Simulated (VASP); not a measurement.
All values below come from LDA (Ceperley-Alder, Perdew-Zunger), VASP's LDA PAW potentials (set 64) (plane waves; VASP 6.6.1).

The input files of a VASP run:

INCAR:
```
ALGO = Normal
EDIFF = 1E-7
ENCUT = 520
ICHARG = 11
ISMEAR = 0
LASPH = T
LCHARG = F
LMAXMIX = 4
LORBIT = 11
LREAL = F
LWAVE = F
NELM = 100
PREC = Accurate
SIGMA = 0.05
SYSTEM = TiN
```

File POSCAR:
```
TiN
1
    0.0000000000     2.0881107318     2.0881107318
    2.0881107318     0.0000000000     2.0881107318
    2.0881107318     2.0881107318     0.0000000000
Ti N
1 1
Direct
  0.0000000000   0.0000000000   0.0000000000
  0.5000000000   0.5000000000   0.5000000000
```

File KPOINTS:
```
k-points along high-symmetry lines
15
Line-mode
Reciprocal
  0.000000   0.000000   0.000000 ! GAMMA
  0.500000   0.000000   0.500000 ! X

  0.500000   0.000000   0.500000 ! X
  0.625000   0.250000   0.625000 ! U

  0.375000   0.375000   0.750000 ! K
  0.000000   0.000000   0.000000 ! GAMMA

  0.000000   0.000000   0.000000 ! GAMMA
  0.500000   0.500000   0.500000 ! L

  0.500000   0.500000   0.500000 ! L
  0.500000   0.250000   0.750000 ! W

  0.500000   0.250000   0.750000 ! W
  0.500000   0.000000   0.500000 ! X
```

POTCAR, in this order: Ti_sv N (LDA.64 set). Program: vasp_std. Read from the step before: CHGCAR.

Output of the run:

**OUTCAR**
```
 ion  position               nearest neighbor table
   1  0.000  0.000  0.000-   2 2.09   2 2.09   2 2.09   2 2.09   2 2.09   2 2.09
   2  0.500  0.500  0.500-   1 2.09   1 2.09   1 2.09   1 2.09   1 2.09   1 2.09
  LATTYP: Found a face centered cubic cell.
 ALAT       =     4.1762214636
 Subroutine PRICEL returns:
 Original cell was already a primitive cell.
 Subroutine GETGRP returns: Found 48 space group operations
The static configuration has the point symmetry O_h .
The dynamic configuration has the point symmetry O_h .
 Subroutine INISYM returns: Found 48 space group operations
   k-points           NKPTS =     90   k-points in BZ     NKDIM =     90   number of bands    NBANDS=     12
   number of dos      NEDOS =    301   number of ions     NIONS =      2
   total plane-waves  NPLWV =  13824
   dimension x,y,z NGX =    24 NGY =   24 NGZ =   24
   dimension x,y,z NGXF=    48 NGYF=   48 NGZF=   48
   ions per type =               1   1
   PREC   = accura    normal or accurate (medium, high low for compatibility)
   ISTART =      0    job   : 0-new  1-cont  2-samecut
   ICHARG =     11    charge: 1-file 2-atom 10-const
   ISPIN  =      1    spin polarized calculation?
   LNONCOLLINEAR =      F non collinear calculations
   LSORBIT =      F    spin-orbit coupling
   INIWAV =      1    electr: 0-lowe 1-rand  2-diag
   ENCUT  =  520.0 eV  38.22 Ry    6.18 a.u.   5.49  5.49  5.49*2*pi/ulx,y,z
   NELM   =    100;   NELMIN=  2; NELMDL= -5     # of ELM steps
   EDIFF  = 0.1E-06   stopping-criterion for ELM
   LREAL  =      F    real-space projection
   NLSPLINE    = F    spline interpolate recip. space projectors
   LMAXMIX     =    4 max onsite mixed and CHGCAR
   VOSKOWN=      0    Vosko Wilk Nusair interpolation
   EDIFFG = 0.1E-05   stopping-criterion for IOM
   NSW    =      0    number of steps for IOM
   NBLOCK =      1;   KBLOCK =      1    inner block; outer block
   IBRION =     -1    ionic relax: 0-MD 1-quasi-New 2-CG
   NFREE  =      0    steps in history (QN), initial steepest desc. (CG)
   ISIF   =      2    stress and relaxation
   ISYM   =      2    0-nonsym 1-usesym 2-fastsym
   TEIN   =    0.0    initial temperature
   TEBEG  =    0.0;   TEEND  =   0.0 temperature during run
   SMASS  =  -3.00    Nose mass-parameter (am)
   PSTRESS=    0.0 pullay stress
   NELECT =      17.0000    total number of electrons
   EFERMI =   0.00;   METHOD = LEGACY
   ISMEAR =     0;   SIGMA  =   0.05  broadening in eV -4-tet -1-fermi 0-gaus
   IALGO  =     38    algorithm
   LDIAG  =      T    sub-space diagonalisation (order eigenvalues)
   IMIX   =      4    mixing-type and parameters
     AMIX     =   0.40;   BMIX     =  1.00
     AMIX_MAG =   1.60;   BMIX_MAG =  1.00
     AMIN     =   0.10
   GGA     = CA    functional components
   VOSKOWN =     0    Vosko Wilk Nusair interpolation
   LHFCALC =     F    Hartree Fock is set to
   LHFONE  =     F    Hartree Fock one center treatment
   AEXX    =    0.0000 exact exchange contribution
   IVDW    =     0    specifies the selected vdW correction
   LEPSILON=     F    determine dielectric tensor
   LRPA    =     F    only Hartree local field effects (RPA)
  energy-cutoff  :      520.00
  volume of cell :       18.21
      direct lattice vectors                 reciprocal lattice vectors
     0.000000000  2.088110732  2.088110732    -0.239450903  0.239450903  0.239450903
     2.088110732  0.000000000  2.088110732     0.239450903 -0.239450903  0.239450903
     2.088110732  2.088110732  0.000000000     0.239450903  0.239450903 -0.239450903
 k-point     1 :   0.0000 0.0000 0.0000  plane waves:     531
 k-point     2 :   0.0357 0.0000 0.0357  plane waves:     531
 k-point     3 :   0.0714 0.0000 0.0714  plane waves:     515
 k-point     4 :   0.1071 0.0000 0.1071  plane waves:     503
 k-point     5 :   0.1429 0.0000 0.1429  plane waves:     504
 k-point     6 :   0.1786 0.0000 0.1786  plane waves:     496
 k-point     7 :   0.2143 0.0000 0.2143  plane waves:     496
 k-point     8 :   0.2500 0.0000 0.2500  plane waves:     504
 k-point     9 :   0.2857 0.0000 0.2857  plane waves:     488
 k-point    10 :   0.3214 0.0000 0.3214  plane waves:     484
...
```

File OSZICAR:
```
       N       E                     dE             d eps       ncg     rms          rms(c)
DAV:   1     0.133701095890E+03    0.13370E+03   -0.91866E+03  2168   0.173E+03
DAV:   2    -0.837991052236E+01   -0.14208E+03   -0.13636E+03  2308   0.413E+02
DAV:   3    -0.188064189258E+02   -0.10427E+02   -0.98079E+01  2896   0.104E+02
DAV:   4    -0.192828280346E+02   -0.47641E+00   -0.46024E+00  2888   0.180E+01
DAV:   5    -0.192933681134E+02   -0.10540E-01   -0.10499E-01  2836   0.261E+00
DAV:   6    -0.192936184612E+02   -0.25035E-03   -0.25031E-03  2768   0.320E-01
DAV:   7    -0.192936208161E+02   -0.23548E-05   -0.23547E-05  2940   0.317E-02
DAV:   8    -0.192936208576E+02   -0.41514E-07   -0.41936E-07  2056   0.344E-03
   1 F= -.19293621E+02 E0= -.19292022E+02  d E =-.319789E-02
```

### OUTCAR
```
 val. band max:       11.1580356533   @ k =   0.0268   0.0268   0.0536

 cond. band min:      11.1827434716   @ k =   0.0357   0.0357   0.0357



 k-point     1 :       0.0000    0.0000    0.0000
  band No.  band energies     occupation
      1     -45.2578      2.00000
      2     -21.5759      2.00000
      3     -21.5759      2.00000
      4     -21.5759      2.00000
      5      -5.2922      2.00000
      6       9.7651      2.00000
      7       9.7651      2.00000
      8       9.7651      2.00000
      9      11.1348      1.54247
     10      11.1348      1.54247
     11      11.1348      1.54247
     12      12.4197      0.00000

 k-point     2 :       0.0357    0.0000    0.0357
  band No.  band energies     occupation
      1     -45.2557      2.00000
      2     -21.5859      2.00000
      3     -21.5791      2.00000
      4     -21.5791      2.00000
      5      -5.2554      2.00000
      6       9.4317      2.00000
      7       9.6501      2.00000
      8       9.6501      2.00000
      9      11.0916      1.95043
     10      11.2909      0.00024
     11      11.2909      0.00024
     12      12.4329      0.00000

 k-point     3 :       0.0714    0.0000    0.0714
  band No.  band energies     occupation
      1     -45.2495      2.00000
      2     -21.6151      2.00000
      3     -21.5884      2.00000
      4     -21.5884      2.00000
      5      -5.1483      2.00000
      6       8.7144      2.00000
      7       9.4049      2.00000
      8       9.4049      2.00000
      9      10.9666      2.00000
     10      11.6561      0.00000
     11      11.6561      0.00000
     12      12.4721      0.00000

 k-point     4 :       0.1071    0.0000    0.1071
  band No.  band energies     occupation
      1     -45.2396      2.00000
      2     -21.6613      2.00000
      3     -21.6033      2.00000
      4     -21.6033      2.00000
      5      -4.9804      2.00000
      6       7.9097      2.00000
      7       9.1434      2.00000
...
```

The density is held fixed in this step, so its total energy and stress have no physical meaning.

The compound is TiN in the rock salt structure. It was relaxed first. The electron count is odd and the run is not spin-polarised, which forces a metal.
